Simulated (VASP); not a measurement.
# RPA total energies of KCl (Sylvite), part 4 of 6

How do cheaper functionals compare with the RPA for KCl (Sylvite), and at what cost? The scan starts from a database cell, scaled to the smallest volume of the series. The cell is of the rock-salt type, one of the forms listed for this formula. The start is a cell from a database of measured crystal structures.

VASP 6.6.1, plane waves and PAW; the level of theory is named at each step.

So far. Step 15 (Comparison: HSE06, volume ratio 0.97): Its energy is -5.1774 eV an atom, on a zero of its own. Step 16 (Orbitals, volume ratio 1): The run ends at a pressure of 0.48 GPa.

### Step 17. Exact exchange, volume ratio 1

This step: Hartree-Fock energy on PBE orbitals; plane waves and PAW (K_sv_GW, Cl_GW) (VASP 6.6.1).

Exact exchange at this point.

Input file INCAR:

```
SYSTEM = KCl
PREC = Accurate
ENCUT = 300
ISMEAR = 0
SIGMA = 0.05
LREAL = .FALSE.
GGA = PE
NBANDS = 14
ALGO = Eigenval
NELM = 1
LHFCALC = .TRUE.
AEXX = 1
ALDAC = 0
AGGAC = 0
PRECFOCK = Normal
LWAVE = .FALSE.
LCHARG = .FALSE.
```

Input file POSCAR:

```
KCl
1.0
    0.0000000000      3.1464700000      3.1464700000
    3.1464700000      0.0000000000      3.1464700000
    3.1464700000      3.1464700000      0.0000000000
K Cl
1 1
Direct
    0.0000000000      0.0000000000      0.0000000000
    0.5000000000      0.5000000000      0.5000000000
```

Input file KPOINTS:

```
Automatic mesh
0
Gamma
4 4 4
0 0 0
```

Potentials, in the order of the species: K_sv_GW and Cl_GW (PBE family, release 64).

The run starts from files that an earlier step left in the folder.

Run with:

```console
$ mpirun -np 8 vasp_std
```

Output:

```text
[... set-up lines as in an earlier step ...]
 entering main loop
       N       E                     dE             d eps       ncg     rms          rms(c)
EIG:   1    -0.145884010717E+02   -0.14588E+02    0.00000E+00     0   0.000E+00
   1 F= -.14588401E+02 E0= -.14588401E+02  d E =-.138378E-28
```

The job ended after 4.4 s (8 MPI ranks of Intel Xeon 6975P-C (Granite Rapids), shared host; peak memory 0.83 GiB).

From OUTCAR (step 17):

```text
 POSITION                                       TOTAL-FORCE (eV/Angst)
 -----------------------------------------------------------------------------------
      0.00000      0.00000      0.00000        -0.000000     -0.000000     -0.000000
      3.14647      3.14647      3.14647         0.000000      0.000000      0.000000
 -----------------------------------------------------------------------------------
    total drift:                                0.000000      0.000000     -0.000000

  FREE ENERGIE OF THE ION-ELECTRON SYSTEM (eV)
  ---------------------------------------------------
  free  energy   TOTEN  =       -14.5884010717 eV

  energy  without entropy=      -14.5884010717  energy(sigma->0) =      -14.58840107

[... 2 parts as in an earlier step ...]

[... 1 further part left out ...]
[key lines of the parts left out:]
E-fermi :  -0.2509
```

The Hartree-Fock energy on these orbitals is -7.2942 eV an atom.

### Step 18. Empty bands, volume ratio 1

This step: PBE; plane waves and PAW (K_sv_GW, Cl_GW) (VASP 6.6.1).

The empty bands are made again, for the run that follows.

Input file INCAR:

```
SYSTEM = KCl
PREC = Accurate
ENCUT = 300
ISMEAR = 0
SIGMA = 0.05
LREAL = .FALSE.
GGA = PE
NBANDS = 752
ALGO = Exact
NELM = 1
LWAVE = .TRUE.
LCHARG = .FALSE.
LOPTICS = .TRUE.
NEDOS = 1000
CSHIFT = 0.1
```

POSCAR is that of step 17.

KPOINTS is that of step 17.

Run with:

```console
$ mpirun -np 8 vasp_std
```

Output:

```text
[banner, memory and clock lines left out]
running    8 mpi-ranks, on    1 nodes
[...]
[... a notice as in an earlier step ...]

 LDA part: xc-table for (Slater+PW92), standard interpolation
 found WAVECAR, reading the header
  number of bands has changed, file:    14 present:   752
  trying to continue reading WAVECAR, but it might fail
 POSCAR, INCAR and KPOINTS ok, starting setup
[...]
reading WAVECAR
 random initialization beyond band           14
 the WAVECAR file was read successfully
 initial charge from wavefunction
 entering main loop
       N       E                     dE             d eps       ncg     rms          rms(c)
DIA:   1    -0.927410073774E+01   -0.92741E+01    0.00000E+00     0   0.000E+00
   1 F= -.92741007E+01 E0= -.92741007E+01  d E =-.354638E-44
 writing wavefunctions
 optical routines
 imaginary and real dielectric function
 recalculating local potential from charge density
 direction            1
 direction            2
 direction            3
```

Wall time 3.6 s (8 MPI ranks); peak memory 1.1 GiB.

Parts of OUTCAR (step 18):

```text
  Total        0.1857790      0.1857790      0.1857790      0.0000000      0.0000000      0.0000000
  in kB        4.7775636      4.7775636      4.7775636      0.0000000      0.0000000      0.0000000
  external PRESSURE =       4.7775636 kB  Pullay stress =       0.0000000 kB

  FREE ENERGIE OF THE ION-ELECTRON SYSTEM (eV)
  ---------------------------------------------------
  free  energy   TOTEN  =        -9.2741007377 eV

  energy  without entropy=       -9.2741007377  energy(sigma->0) =       -9.27410074

[... 2 parts as in an earlier step ...]

[... 2 further parts left out ...]
[key lines of the parts left out:]
E-fermi :  -0.1484
```

WAVECAR now holds 752 bands for 16 electrons.

### Step 19. RPA correlation, volume ratio 1

This step: RPA correlation on PBE orbitals; plane waves and PAW (K_sv_GW, Cl_GW) (VASP 6.6.1).

RPA correlation at this point.

Input file INCAR:

```
SYSTEM = KCl
PREC = Accurate
ENCUT = 300
ISMEAR = 0
SIGMA = 0.05
LREAL = .FALSE.
GGA = PE
NBANDS = 752
ALGO = ACFDT
ENCUTGW = 200
NOMEGA = 12
PRECFOCK = Fast
LWAVE = .FALSE.
LCHARG = .FALSE.
```

POSCAR is that of step 18.

KPOINTS is that of step 18.

Run with:

```console
$ mpirun -np 8 vasp_std
```

Output:

```text
[banner, memory and clock lines left out]
running    8 mpi-ranks, on    1 nodes
[...]
[... a notice as in an earlier step ...]

 LDA part: xc-table for (Slater+PW92), standard interpolation
 found WAVECAR, reading the header
 POSCAR, INCAR and KPOINTS ok, starting setup
[...]
reading WAVECAR
 the WAVECAR file was read successfully
 initial charge from wavefunction
 available memory per node:     35.27 GB, setting MAXMEM to     36119

 The Fermi energy was updated, please check that it is located mid-gap
 values below the HOMO (VB) or above the LUMO (CB) will cause erroneous energies
 E-fermi :   1.9573

 the WAVEDER file was read successfully
 set NWRITE>2 for more details about minimax calculation
 number of imaginary grid points requested:      12
 number of distinct grids requested:  1
 quadrature errors minimized for energies in [ 0.519E+01, 0.324E+03 ]
 bosonic grid (T=0, re) determined with error: 0.4242E-09
 bosonic grid (re): 0.4242E-09
[...]
NQ=   2    0.2500    0.0000    0.0000,
|.........|.........|.........|.........
 performed       9142000 updates of chi_q(r,r)
 total number of BLAS operations      11796.64 Gflops
NQ=   3    0.5000    0.0000    0.0000,
|.........|.........|.........|.........
 performed      13713000 updates of chi_q(r,r)
 total number of BLAS operations      17415.99 Gflops
NQ=   4    0.2500    0.2500    0.0000,
|.........|.........|.........|.........
 performed      18284000 updates of chi_q(r,r)
 total number of BLAS operations      23714.10 Gflops
NQ=   5    0.5000    0.2500    0.0000,
|.........|.........|.........|.........
 performed      22855000 updates of chi_q(r,r)
 total number of BLAS operations      29535.94 Gflops
NQ=   6   -0.2500    0.2500    0.0000,
|.........|.........|.........|.........
 performed      27426000 updates of chi_q(r,r)
 total number of BLAS operations      35593.57 Gflops
NQ=   7    0.5000    0.5000    0.0000,
|.........|.........|.........|.........
 performed      31997000 updates of chi_q(r,r)
 total number of BLAS operations      41098.83 Gflops
NQ=   8   -0.2500    0.5000    0.2500,
|.........|.........|.........|.........
 performed      36568000 updates of chi_q(r,r)
 total number of BLAS operations      46833.45 Gflops
 entering main loop
```

The job ended after 2.2 min (8 MPI ranks; peak memory 2 GiB; 18 min of CPU time).

From OUTCAR (step 19):

```text
      cutoff energy     smooth cutoff   RPA   correlation   Hartree contr. to MP2
---------------------------------------------------------------------------------
            200.000           160.000      -19.4139413865      -27.1912360909
            190.476           152.381      -19.2024731334      -26.9494777706
            181.406           145.125      -18.9762199870      -26.6890689551
            172.768           138.214      -18.7393673077      -26.4144483867
            164.541           131.632      -18.4876304579      -26.1202072862
            156.705           125.364      -18.2257048418      -25.8114762380
            149.243           119.394      -17.9508863255      -25.4845312036
            142.136           113.709      -17.6639026177      -25.1398540855
  linear regression

[... 2 parts as in an earlier step ...]

[... 2 further parts left out ...]
[key lines of the parts left out:]
E-fermi :   1.9573
```

Extrapolated by the program to an infinite response cutoff, the correlation energy is -11.007 eV an atom, +16 meV against the point before. With exact exchange the total is -18.3013 eV an atom.

### Step 20. Comparison: r2SCAN, volume ratio 1

This step: r2SCAN; plane waves and PAW (K_sv_GW, Cl_GW) (VASP 6.6.1).

The comparison at this point.

Input file INCAR:

```
SYSTEM = KCl
PREC = Accurate
ENCUT = 300
EDIFF = 1E-06
NELM = 100
ISMEAR = 0
SIGMA = 0.05
LREAL = .FALSE.
ALGO = Normal
METAGGA = R2SCAN
LASPH = .TRUE.
NBANDS = 14
LWAVE = .FALSE.
LCHARG = .FALSE.
KPAR = 8
```

POSCAR is that of step 19.

KPOINTS is that of step 19.

Run with:

```console
$ mpirun -np 8 vasp_std
```

Output:

```text
[... set-up lines as in an earlier step ...]
 entering main loop
       N       E                     dE             d eps       ncg     rms          rms(c)
DAV:   1     0.100806383471E+03    0.10081E+03   -0.47855E+03   224   0.663E+02
DAV:   2    -0.155070268765E+02   -0.11631E+03   -0.10482E+03   344   0.289E+02
DAV:   3    -0.247746957493E+02   -0.92677E+01   -0.92130E+01   346   0.854E+01
DAV:   4    -0.249855739288E+02   -0.21088E+00   -0.21067E+00   310   0.116E+01
[...]
DAV:  12    -0.189486246197E+02    0.40905E-05   -0.36049E-05   306   0.461E-02    0.426E-03
DAV:  13    -0.189486217563E+02    0.28634E-05   -0.89910E-07   236   0.871E-03    0.570E-04
DAV:  14    -0.189486217499E+02    0.63624E-08   -0.13888E-07   154   0.410E-03
   1 F= -.18948622E+02 E0= -.18948622E+02  d E =-.160157E-19
```

Wall time 6.8 s (8 MPI ranks); peak memory 1.2 GiB; 50 s of CPU time.

From OUTCAR (step 20):

```text
  Total       -0.0893174     -0.0893174     -0.0893174      0.0000000      0.0000000      0.0000000
  in kB       -2.2969205     -2.2969205     -2.2969205      0.0000000      0.0000000      0.0000000
  external PRESSURE =      -2.2969205 kB  Pullay stress =       0.0000000 kB

 POSITION                                       TOTAL-FORCE (eV/Angst)
 -----------------------------------------------------------------------------------
      0.00000      0.00000      0.00000        -0.000000      0.000000     -0.000000
      3.14647      3.14647      3.14647         0.000000     -0.000000      0.000000
 -----------------------------------------------------------------------------------
    total drift:                                0.000000      0.000000      0.000000

  FREE ENERGIE OF THE ION-ELECTRON SYSTEM (eV)
  ---------------------------------------------------
  free  energy   TOTEN  =       -18.9486217499 eV

  energy  without entropy=      -18.9486217499  energy(sigma->0) =      -18.94862175

[... 2 parts as in an earlier step ...]

[... 1 further part left out ...]
[key lines of the parts left out:]
E-fermi :  -0.7513
```

Its energy is -9.4743 eV an atom, on a zero of its own.

### Step 21. Orbitals for comparison: HSE06, volume ratio 1

This step: PBE; plane waves and PAW (K_sv_GW, Cl_GW) (VASP 6.6.1).

Starting orbitals, as before.

Input file INCAR:

```
SYSTEM = KCl
PREC = Accurate
ENCUT = 300
EDIFF = 1E-05
NELM = 100
ISMEAR = 0
SIGMA = 0.05
LREAL = .FALSE.
ALGO = Normal
GGA = PE
NBANDS = 14
LORBIT = 11
LWAVE = .TRUE.
LCHARG = .FALSE.
KPAR = 8
```

POSCAR is that of step 20.

KPOINTS is that of step 20.

Run with:

```console
$ mpirun -np 8 vasp_std
```

Output:

```text
[... set-up lines as in an earlier step ...]
 entering main loop
       N       E                     dE             d eps       ncg     rms          rms(c)
[... 10 cycles as in an earlier step ...]
DAV:  11    -0.927410322236E+01    0.12598E-05   -0.95078E-06   248   0.348E-02
   1 F= -.92741032E+01 E0= -.92741032E+01  d E =-.298472E-23
 writing wavefunctions
```

It took 1.8 s on 8 MPI ranks; peak memory 1.1 GiB; 9.5 s of CPU time.

Parts of OUTCAR (step 21):

```text
  Total        0.1520773      0.1520773      0.1520773     -0.0000000     -0.0000000      0.0000000
  in kB        3.9108772      3.9108772      3.9108772     -0.0000000     -0.0000000      0.0000000
  external PRESSURE =       3.9108772 kB  Pullay stress =       0.0000000 kB

 POSITION                                       TOTAL-FORCE (eV/Angst)
 -----------------------------------------------------------------------------------
      0.00000      0.00000      0.00000         0.000000     -0.000000      0.000000
      3.14647      3.14647      3.14647        -0.000000      0.000000     -0.000000
 -----------------------------------------------------------------------------------
    total drift:                                0.000000      0.000000      0.000000

  FREE ENERGIE OF THE ION-ELECTRON SYSTEM (eV)
  ---------------------------------------------------
  free  energy   TOTEN  =        -9.2741032224 eV

  energy  without entropy=       -9.2741032224  energy(sigma->0) =       -9.27410322

[... 2 parts as in an earlier step ...]

[... 1 further part left out ...]
[key lines of the parts left out:]
E-fermi :  -0.2923
```

The run ends at a pressure of 0.39 GPa.

### Step 22. Comparison: HSE06, volume ratio 1

This step: HSE06; plane waves and PAW (K_sv_GW, Cl_GW) (VASP 6.6.1).

The comparison at this point.

Input file INCAR:

```
SYSTEM = KCl
PREC = Accurate
ENCUT = 300
EDIFF = 1E-06
NELM = 100
ISMEAR = 0
SIGMA = 0.05
LREAL = .FALSE.
ALGO = Normal
LHFCALC = .TRUE.
AEXX = 0.25
GGA = PE
HFSCREEN = 0.2
LASPH = .TRUE.
NBANDS = 14
PRECFOCK = Fast
LWAVE = .FALSE.
LCHARG = .FALSE.
KPAR = 8
```

POSCAR is that of step 21.

KPOINTS is that of step 21.

The run starts from files that an earlier step left in the folder.

Run with:

```console
$ mpirun -np 8 vasp_std
```

Output:

```text
[... set-up lines as in an earlier step ...]
 entering main loop
       N       E                     dE             d eps       ncg     rms          rms(c)
DAV:   1    -0.103625125505E+02   -0.10363E+02   -0.10597E-01   332   0.398E+00    0.517E-01
DAV:   2    -0.103635642014E+02   -0.10517E-02   -0.24459E-03   346   0.379E-01    0.352E-01
DAV:   3    -0.103633223347E+02    0.24187E-03   -0.22822E-04   310   0.131E-01    0.197E-01
DAV:   4    -0.103632568278E+02    0.65507E-04   -0.63535E-05   348   0.674E-02    0.117E-01
DAV:   5    -0.103632354365E+02    0.21391E-04   -0.97085E-06   314   0.274E-02    0.690E-02
DAV:   6    -0.103632277828E+02    0.76536E-05   -0.36641E-06   302   0.170E-02    0.404E-02
DAV:   7    -0.103632253021E+02    0.24808E-05   -0.14188E-06   220   0.104E-02    0.239E-02
DAV:   8    -0.103632245786E+02    0.72346E-06   -0.65495E-07   208   0.832E-03
   1 F= -.10363225E+02 E0= -.10363225E+02  d E =-.316343E-14
```

The job ended after 11 s (8 MPI ranks; peak memory 1.8 GiB; 82 s of CPU time).

OUTCAR, selected parts (step 22):

```text
 POSITION                                       TOTAL-FORCE (eV/Angst)
 -----------------------------------------------------------------------------------
      0.00000      0.00000      0.00000         0.000000      0.000000      0.000000
      3.14647      3.14647      3.14647        -0.000000     -0.000000     -0.000000
 -----------------------------------------------------------------------------------
    total drift:                                0.000003      0.000004      0.000002

  FREE ENERGIE OF THE ION-ELECTRON SYSTEM (eV)
  ---------------------------------------------------
  free  energy   TOTEN  =       -10.3632245786 eV

  energy  without entropy=      -10.3632245786  energy(sigma->0) =      -10.36322458

[... 2 parts as in an earlier step ...]

[... 1 further part left out ...]
[key lines of the parts left out:]
E-fermi :  -1.3844
```

Its energy is -5.1816 eV an atom, on a zero of its own.

### Step 23. Orbitals, volume ratio 1.03

This step: PBE; plane waves and PAW (K_sv_GW, Cl_GW) (VASP 6.6.1).

The same chain follows at a volume ratio of 1.03.

Input file INCAR:

```
SYSTEM = KCl
PREC = Accurate
ENCUT = 300
EDIFF = 1E-08
NELM = 100
ISMEAR = 0
SIGMA = 0.05
LREAL = .FALSE.
ALGO = Normal
GGA = PE
NBANDS = 14
LORBIT = 11
LWAVE = .TRUE.
LCHARG = .FALSE.
KPAR = 8
```

Input file POSCAR:

```
KCl
1.0
    0.0000000000      3.1776251945      3.1776251945
    3.1776251945      0.0000000000      3.1776251945
    3.1776251945      3.1776251945      0.0000000000
K Cl
1 1
Direct
    0.0000000000      0.0000000000      0.0000000000
    0.5000000000      0.5000000000      0.5000000000
```

KPOINTS is that of step 22.

Run with:

```console
$ mpirun -np 8 vasp_std
```

Output:

```text
[... set-up lines as in an earlier step ...]
 entering main loop
       N       E                     dE             d eps       ncg     rms          rms(c)
DAV:   1     0.112685374961E+03    0.11269E+03   -0.45117E+03   232   0.636E+02
DAV:   2    -0.242053253849E+01   -0.11511E+03   -0.10153E+03   320   0.269E+02
DAV:   3    -0.959144174329E+01   -0.71709E+01   -0.70986E+01   338   0.714E+01
DAV:   4    -0.976132227648E+01   -0.16988E+00   -0.16974E+00   334   0.106E+01
[...]
DAV:  14    -0.927914863465E+01    0.46377E-06   -0.38382E-07   288   0.527E-03    0.111E-03
DAV:  15    -0.927914855164E+01    0.83008E-07   -0.10460E-07   310   0.237E-03    0.269E-04
DAV:  16    -0.927914854665E+01    0.49943E-08   -0.59268E-09   184   0.660E-04
   1 F= -.92791485E+01 E0= -.92791485E+01  d E =-.582435E-13
 writing wavefunctions
```

Wall time 2.2 s (8 MPI ranks); peak memory 1.2 GiB; 13 s of CPU time.

From OUTCAR (step 23):

```text
  Total       -0.0270961     -0.0270961     -0.0270961     -0.0000000     -0.0000000      0.0000000
  in kB       -0.6765191     -0.6765191     -0.6765191     -0.0000000     -0.0000000      0.0000000
  external PRESSURE =      -0.6765191 kB  Pullay stress =       0.0000000 kB

 POSITION                                       TOTAL-FORCE (eV/Angst)
 -----------------------------------------------------------------------------------
      0.00000      0.00000      0.00000        -0.000000      0.000000     -0.000000
      3.17763      3.17763      3.17763         0.000000     -0.000000      0.000000
 -----------------------------------------------------------------------------------
    total drift:                                0.000000      0.000000      0.000000

  FREE ENERGIE OF THE ION-ELECTRON SYSTEM (eV)
  ---------------------------------------------------
  free  energy   TOTEN  =        -9.2791485466 eV

  energy  without entropy=       -9.2791485466  energy(sigma->0) =       -9.27914855

[... 1 part as in an earlier step ...]

[... 2 further parts left out ...]
[key lines of the parts left out:]
E-fermi :  -0.5433
```

The run ends at a pressure of -0.07 GPa.

### Step 24. Exact exchange, volume ratio 1.03

This step: Hartree-Fock energy on PBE orbitals; plane waves and PAW (K_sv_GW, Cl_GW) (VASP 6.6.1).

Exact exchange at this point.

Input file INCAR:

```
SYSTEM = KCl
PREC = Accurate
ENCUT = 300
ISMEAR = 0
SIGMA = 0.05
LREAL = .FALSE.
GGA = PE
NBANDS = 14
ALGO = Eigenval
NELM = 1
LHFCALC = .TRUE.
AEXX = 1
ALDAC = 0
AGGAC = 0
PRECFOCK = Normal
LWAVE = .FALSE.
LCHARG = .FALSE.
```

POSCAR is that of step 23.

KPOINTS is that of step 23.

The run starts from files that an earlier step left in the folder.

Run with:

```console
$ mpirun -np 8 vasp_std
```

Output:

```text
[... set-up lines as in an earlier step ...]
 entering main loop
       N       E                     dE             d eps       ncg     rms          rms(c)
EIG:   1    -0.146112670786E+02   -0.14611E+02    0.00000E+00     0   0.000E+00
   1 F= -.14611267E+02 E0= -.14611267E+02  d E =-.244547E-16
```

The job ended after 3.6 s (8 MPI ranks; peak memory 0.82 GiB).

OUTCAR, selected parts (step 24):

```text
 POSITION                                       TOTAL-FORCE (eV/Angst)
 -----------------------------------------------------------------------------------
      0.00000      0.00000      0.00000        -0.000000      0.000000     -0.000000
      3.17763      3.17763      3.17763         0.000000     -0.000000      0.000000
 -----------------------------------------------------------------------------------
    total drift:                                0.000000      0.000000     -0.000000

  FREE ENERGIE OF THE ION-ELECTRON SYSTEM (eV)
  ---------------------------------------------------
  free  energy   TOTEN  =       -14.6112670786 eV

  energy  without entropy=      -14.6112670786  energy(sigma->0) =      -14.61126708

[... 2 parts as in an earlier step ...]

[... 1 further part left out ...]
[key lines of the parts left out:]
E-fermi :  -0.5063
```

The Hartree-Fock energy on these orbitals is -7.3056 eV an atom.

(Continued in part 5 of 6.)

[Lines on the potential files, build, host, timing and source positions are cut from VASP's logs without a mark.]

[Logs are printed without paths, hosts, clocks, repeated set-up lines and the standing remarks that a program may print on its own settings, such as how far it seeks lower states.]

[Hosts, paths, dates, database ids (printed as entryN), source tags and the programs' standing remarks are cut or masked in the printed files.]

[Pressures printed for these runs are not shown converged in the cutoff: they can be off by several GPa and have the wrong sign.]
